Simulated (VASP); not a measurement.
Calculation: PBE GGA, VASP's PBE PAW potentials (set 64) (plane waves; VASP 6.6.1).

VASP input:

File KPOINTS:
```
k-points along high-symmetry lines
10
Line-mode
Reciprocal
  0.000000   0.000000   0.000000 ! GAMMA
  0.000000   0.500000   0.000000 ! M

  0.000000   0.500000   0.000000 ! M
 -0.333333   0.666667   0.000000 ! K

 -0.333333   0.666667   0.000000 ! K
  0.000000   0.000000   0.000000 ! GAMMA

  0.000000   0.000000   0.000000 ! GAMMA
  0.000000   0.000000   0.500000 ! A

  0.000000   0.000000   0.500000 ! A
  0.000000   0.500000   0.500000 ! L

  0.000000   0.500000   0.500000 ! L
 -0.333333   0.666667   0.500000 ! H

 -0.333333   0.666667   0.500000 ! H
  0.000000   0.000000   0.500000 ! A

  0.000000   0.500000   0.500000 ! L
  0.000000   0.500000   0.000000 ! M

 -0.333333   0.666667   0.500000 ! H
 -0.333333   0.666667   0.000000 ! K
```

POSCAR:
```
AlB2
1
    1.5031607221    -2.6035502789     0.0000000000
    1.5031607221     2.6035502789    -0.0000000000
   -0.0000000000     0.0000000000     3.2922172012
Al B
1 2
Direct
  1.0000000000   1.0000000000   1.0000000000
  0.3333330000   0.6666670000   0.5000000000
  0.6666670000   0.3333330000   0.5000000000
```

**INCAR**
```
ISMEAR  =  0   # Gaussian
ENCUT  =  520   # plane-wave cut-off (eV)
SYSTEM  =  AlB2
LCHARG  =  F
SIGMA  =  0.05
NELM  =  100   # most electronic steps
ALGO  =  Normal
ICHARG  =  11
PREC  =  Accurate
LORBIT  =  11
GGA  =  PE
LWAVE  =  F
EDIFF  =  1E-7
LREAL  =  F
LASPH  =  T
```

POTCAR, in this order: Al B (PBE.64 set). Program: vasp_std. Read from the step before: CHGCAR.

Output

OUTCAR:
```
 ion  position               nearest neighbor table
   1  0.000  0.000  0.000-   2 2.39   3 2.39   2 2.39   3 2.39   3 2.39   3 2.39   2 2.39   2 2.39
                             3 2.39   3 2.39   2 2.39   2 2.39
   2  0.333  0.667  0.500-   3 1.74   3 1.74   3 1.74   1 2.39   1 2.39   1 2.39   1 2.39   1 2.39
                             1 2.39
   3  0.667  0.333  0.500-   2 1.74   2 1.74   2 1.74   1 2.39   1 2.39   1 2.39   1 2.39   1 2.39
                             1 2.39
  LATTYP: Found a hexagonal cell.
 ALAT       =     3.0063210426
 C/A-ratio  =     1.0950983460
 Subroutine PRICEL returns:
 Original cell was already a primitive cell.
 Subroutine GETGRP returns: Found 24 space group operations
The static configuration has the point symmetry D_6h.
The dynamic configuration has the point symmetry D_6h.
 Subroutine INISYM returns: Found 24 space group operations
   k-points           NKPTS =     90   k-points in BZ     NKDIM =     90   number of bands    NBANDS=      8
   number of dos      NEDOS =    301   number of ions     NIONS =      3
   total plane-waves  NPLWV =  13824
   dimension x,y,z NGX =    24 NGY =   24 NGZ =   24
   dimension x,y,z NGXF=    48 NGYF=   48 NGZF=   48
   ions per type =               1   2
   PREC   = accura    normal or accurate (medium, high low for compatibility)
   ISTART =      0    job   : 0-new  1-cont  2-samecut
   ICHARG =     11    charge: 1-file 2-atom 10-const
...
```

OSZICAR:
```
       N       E                     dE             d eps       ncg     rms          rms(c)
DAV:   1     0.772747694101E+01    0.77275E+01   -0.37942E+03  1480   0.867E+02
DAV:   2    -0.158044467088E+02   -0.23532E+02   -0.21641E+02  2024   0.115E+02
DAV:   3    -0.161293119249E+02   -0.32487E+00   -0.29526E+00  1864   0.159E+01
DAV:   4    -0.161316307029E+02   -0.23188E-02   -0.23145E-02  2280   0.866E-01
DAV:   5    -0.161316369522E+02   -0.62493E-05   -0.62499E-05  1952   0.367E-02
DAV:   6    -0.161316369826E+02   -0.30395E-07   -0.29161E-07  2248   0.272E-03
   1 F= -.16131637E+02 E0= -.16131209E+02  d E =-.855088E-03
```

File OUTCAR:
```
 val. band max:        9.4633281225   @ k =  -0.0741   0.1481   0.0000

 cond. band min:       9.4971443505   @ k =  -0.2593   0.5185   0.5000



 k-point     1 :       0.0000    0.0000    0.0000
  band No.  band energies     occupation
      1      -5.7511      2.00000
      2       4.7374      2.00000
      3       8.4223      2.00000
      4       8.4224      2.00000
      5       9.1829      2.00000
      6      13.4125      0.00000
      7      13.4126      0.00000
      8      16.9259      0.00000

 k-point     2 :       0.0000    0.0556    0.0000
  band No.  band energies     occupation
      1      -5.6934      2.00000
      2       4.7964      2.00000
      3       8.0800      2.00000
      4       8.2395      2.00000
      5       9.2311      2.00000
      6      13.3691      0.00000
      7      13.7070      0.00000
      8      17.0246      0.00000

 k-point     3 :       0.0000    0.1111    0.0000
  band No.  band energies     occupation
      1      -5.5202      2.00000
      2       4.9734      2.00000
      3       7.1966      2.00000
      4       7.7944      2.00000
      5       9.3831      1.98706
      6      13.2028      0.00000
      7      14.4837      0.00000
      8      17.2750      0.00000

 k-point     4 :       0.0000    0.1667    0.0000
  band No.  band energies     occupation
      1      -5.2323      2.00000
      2       5.2670      2.00000
      3       6.0272      2.00000
      4       7.2547      2.00000
      5       9.6377      0.00000
      6      12.9254      0.00000
      7      15.5627      0.00000
      8      17.3984      0.00000

 k-point     5 :       0.0000    0.2222    0.0000
  band No.  band energies     occupation
      1      -4.8306      2.00000
      2       4.7472      2.00000
      3       5.6750      2.00000
      4       6.7256      2.00000
      5       9.9872      0.00000
      6      12.6109      0.00000
      7      16.1776      0.00000
      8      16.8097      0.00000
...
```

The density is held fixed in this step, so its total energy and stress have no physical meaning.

The compound is AlB2 in the AlB2 type structure. It was relaxed first. The electron count is odd and the run is not spin-polarised, which forces a metal.
